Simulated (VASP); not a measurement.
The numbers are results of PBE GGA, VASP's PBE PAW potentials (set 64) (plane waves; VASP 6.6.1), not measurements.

VASP ran on this input.

**INCAR**
```
ALGO=Normal
EDIFF=1E-7
EDIFFG=-0.01
ENCUT=480
GGA=PE
IBRION=2
ISIF=3
ISMEAR=1
LASPH=.True.
LCHARG=.False.
LMAXMIX=4
LREAL=.False.
LWAVE=.False.
NELM=100
NSW=40
PREC=Accurate
PSTRESS=100
SIGMA=0.1
SYSTEM=Sn
```

### KPOINTS
```
Automatic
0
G
  10 10 10
0 0 0
```

POSCAR:
```
Sn
1
    0.0000000000     3.1322863470     3.1322863470
    3.1322863470     0.0000000000     3.1322863470
    3.1322863470     3.1322863470     0.0000000000
Sn
2
Direct
  0.0000000000   0.0000000000   0.0000000000
  0.2500000000   0.2500000000   0.2500000000
```

POTCAR, in this order: Sn_d (PBE.64 set). Program: vasp_std.

What VASP printed:

File OUTCAR:
```
 ion  position               nearest neighbor table
   1  0.000  0.000  0.000-   2 2.71   2 2.71   2 2.71   2 2.71
   2  0.250  0.250  0.250-   1 2.71   1 2.71   1 2.71   1 2.71
  LATTYP: Found a face centered cubic cell.
 ALAT       =     6.2645726940
 Subroutine PRICEL returns:
 Original cell was already a primitive cell.
 Subroutine GETGRP returns: Found 48 space group operations
The static configuration has the point symmetry T_d .
 The point group associated with its full space group is O_h .
The dynamic configuration has the point symmetry T_d .
 Subroutine INISYM returns: Found 48 space group operations
 Subroutine IBZKPT returns following result:
 Found     47 irreducible k-points:

 Following reciprocal coordinates:
            Coordinates               Weight
  0.000000  0.000000  0.000000      1.000000
  0.100000  0.000000  0.000000      8.000000
  0.200000  0.000000  0.000000      8.000000
  0.300000  0.000000  0.000000      8.000000
  0.400000  0.000000  0.000000      8.000000
  0.500000  0.000000  0.000000      4.000000
  0.100000  0.100000  0.000000      6.000000
  0.200000  0.100000  0.000000     24.000000
  0.300000  0.100000  0.000000     24.000000
  0.400000  0.100000  0.000000     24.000000
  0.500000  0.100000  0.000000     24.000000
 -0.400000  0.100000  0.000000     24.000000
 -0.300000  0.100000  0.000000     24.000000
 -0.200000  0.100000  0.000000     24.000000
 -0.100000  0.100000  0.000000     12.000000
  0.200000  0.200000  0.000000      6.000000
  0.300000  0.200000  0.000000     24.000000
  0.400000  0.200000  0.000000     24.000000
  0.500000  0.200000  0.000000     24.000000
 -0.400000  0.200000  0.000000     24.000000
 -0.300000  0.200000  0.000000     24.000000
 -0.200000  0.200000  0.000000     12.000000
  0.300000  0.300000  0.000000      6.000000
  0.400000  0.300000  0.000000     24.000000
  0.500000  0.300000  0.000000     24.000000
 -0.400000  0.300000  0.000000     24.000000
 -0.300000  0.300000  0.000000     12.000000
  0.400000  0.400000  0.000000      6.000000
  0.500000  0.400000  0.000000     24.000000
 -0.400000  0.400000  0.000000     12.000000
  0.500000  0.500000  0.000000      3.000000
  0.300000  0.200000  0.100000     24.000000
  0.400000  0.200000  0.100000     48.000000
  0.500000  0.200000  0.100000     48.000000
 -0.400000  0.200000  0.100000     24.000000
  0.400000  0.300000  0.100000     24.000000
  0.500000  0.300000  0.100000     48.000000
 -0.400000  0.300000  0.100000     48.000000
 -0.300000  0.300000  0.100000     48.000000
 -0.200000  0.300000  0.100000     24.000000
   k-points           NKPTS =     47   k-points in BZ     NKDIM =     47   number of bands    NBANDS=     18
   number of dos      NEDOS =    301   number of ions     NIONS =      2
   total plane-waves  NPLWV =  32768
   dimension x,y,z NGX =    32 NGY =   32 NGZ =   32
   dimension x,y,z NGXF=    64 NGYF=   64 NGZF=   64
   ions per type =               2
   PREC   = accura    normal or accurate (medium, high low for compatibility)
   ISTART =      0    job   : 0-new  1-cont  2-samecut
   ICHARG =      2    charge: 1-file 2-atom 10-const
   ISPIN  =      1    spin polarized calculation?
   LNONCOLLINEAR =      F non collinear calculations
   LSORBIT =      F    spin-orbit coupling
   INIWAV =      1    electr: 0-lowe 1-rand  2-diag
   ENCUT  =  480.0 eV  35.28 Ry    5.94 a.u.   7.91  7.91  7.91*2*pi/ulx,y,z
   NELM   =    100;   NELMIN=  2; NELMDL= -5     # of ELM steps
   EDIFF  = 0.1E-06   stopping-criterion for ELM
   LREAL  =      F    real-space projection
   NLSPLINE    = F    spline interpolate recip. space projectors
...
```

**OSZICAR**
```
       N       E                     dE             d eps       ncg     rms          rms(c)
DAV:   1     0.204539980453E+03    0.20454E+03   -0.14543E+04  1694   0.223E+03
DAV:   2     0.119607269756E+02   -0.19258E+03   -0.19061E+03  1702   0.440E+02
DAV:   3    -0.688681239584E+01   -0.18848E+02   -0.18713E+02  1956   0.144E+02
DAV:   4    -0.743984878262E+01   -0.55304E+00   -0.55265E+00  1896   0.270E+01
DAV:   5    -0.746129395253E+01   -0.21445E-01   -0.21445E-01  2282   0.497E+00    0.381E+00
DAV:   6    -0.739821865942E+01    0.63075E-01   -0.35237E-02  2004   0.246E+00    0.223E+00
DAV:   7    -0.736749415420E+01    0.30725E-01   -0.65672E-02  1884   0.277E+00    0.182E-01
DAV:   8    -0.736945924874E+01   -0.19651E-02   -0.59884E-03  1830   0.934E-01    0.628E-02
DAV:   9    -0.736980866567E+01   -0.34942E-03   -0.51435E-04  1966   0.166E-01    0.195E-02
DAV:  10    -0.736981414375E+01   -0.54781E-05   -0.34072E-05  2038   0.573E-02    0.620E-03
DAV:  11    -0.736981715368E+01   -0.30099E-05   -0.78507E-06  1768   0.211E-02    0.215E-03
DAV:  12    -0.736981730742E+01   -0.15374E-06   -0.27153E-07  1450   0.575E-03    0.632E-04
DAV:  13    -0.736981726555E+01    0.41864E-07   -0.43208E-08  1246   0.194E-03
   1 F= -.35335948E+01 E0= -.35336114E+01  d E =-.353359E+01
```

OUTCAR:
```
------------------------ aborting loop because EDIFF is reached ----------------------------------------
  FORCE on cell =-STRESS in cart. coord.  units (eV):
  Direction    XX          YY          ZZ          XY          YZ          ZX
  --------------------------------------------------------------------------------------
  Total        3.8445285      3.8445285      3.8445285      0.0000000     -0.0000000     -0.0000000
  in kB      100.2165155    100.2165155    100.2165155      0.0000000     -0.0000000     -0.0000000
  external PRESSURE =       0.2165155 kB  Pullay stress =     100.0000000 kB
  volume of cell :       61.46
      direct lattice vectors                 reciprocal lattice vectors
     0.000000000  3.132286347  3.132286347    -0.159627807  0.159627807  0.159627807
     3.132286347  0.000000000  3.132286347     0.159627807 -0.159627807  0.159627807
     3.132286347  3.132286347  0.000000000     0.159627807  0.159627807 -0.159627807
 POSITION                                       TOTAL-FORCE (eV/Angst)
 -----------------------------------------------------------------------------------
      0.00000      0.00000      0.00000        -0.000000     -0.000000     -0.000000
      1.56614      1.56614      1.56614         0.000000      0.000000      0.000000
 -----------------------------------------------------------------------------------
    total drift:                               -0.000000      0.000000      0.000000
  FREE ENERGIE OF THE ION-ELECTRON SYSTEM (eV)
  ---------------------------------------------------
  free  energy   TOTEN  =        -7.3698172656 eV

  energy  without entropy=       -7.3698669649  energy(sigma->0) =       -7.36983383
  enthalpy is  TOTEN    =        -3.5335947875 eV   P V=        3.8362224781

 reached required accuracy - stopping structural energy minimisation
```
(Selected blocks of OUTCAR.)

File OUTCAR:
```
 val. band max:        6.9626063836   @ k =   0.0000   0.0000   0.0000

 cond. band min:       7.0573985995   @ k =   0.5000   0.0000   0.0000


 Fermi energy:         6.9752371914

 k-point     1 :       0.0000    0.0000    0.0000
  band No.  band energies     occupation
      1     -15.1013      2.00000
      2     -15.1013      2.00000
      3     -15.1013      2.00000
      4     -15.0257      2.00000
      5     -15.0257      2.00000
      6     -14.6185      2.00000
      7     -14.6185      2.00000
      8     -14.6185      2.00000
      9     -14.5939      2.00000
     10     -14.5939      2.00000
     11      -4.5286      2.00000
     12       6.9257      1.73563
     13       6.9257      1.73563
     14       6.9257      1.73563
     15       6.9626      1.21190
     16       8.9980      0.00000
     17       8.9980      0.00000
     18       8.9980      0.00000

 k-point     2 :       0.1000    0.0000    0.0000
  band No.  band energies     occupation
      1     -15.1117      2.00000
      2     -15.1117      2.00000
      3     -15.0983      2.00000
      4     -15.0112      2.00000
      5     -15.0112      2.00000
      6     -14.6362      2.00000
      7     -14.6362      2.00000
      8     -14.6226      2.00000
      9     -14.5785      2.00000
     10     -14.5785      2.00000
     11      -4.4205      2.00000
     12       5.2504      2.00000
     13       6.6928      2.00048
     14       6.6928      2.00048
     15       7.7687     -0.00000
     16       9.2885      0.00000
     17       9.2885      0.00000
     18       9.5992      0.00000

 k-point     3 :       0.2000    0.0000    0.0000
  band No.  band energies     occupation
      1     -15.1285      2.00000
      2     -15.1285      2.00000
      3     -15.0903      2.00000
      4     -14.9844      2.00000
      5     -14.9844      2.00000
      6     -14.6599      2.00000
      7     -14.6599      2.00000
      8     -14.6335      2.00000
      9     -14.5603      2.00000
...
```

Unless said otherwise, spin-orbit coupling is left out, though it shifts the bands of the heavy elements here.

The crystal is Sn in the diamond structure, grey tin, stable below 13 °C at ambient pressure. At 10 GPa real tin takes denser structures, so this cell is hypothetical, held in the diamond structure by symmetry. The "val. band max" printed above is band 15 at Γ, partly filled by the smearing. The 28 electrons would fill only 14 bands, so the two printed band edges don't give a gap. It was relaxed first under an external pressure of 10 GPa.
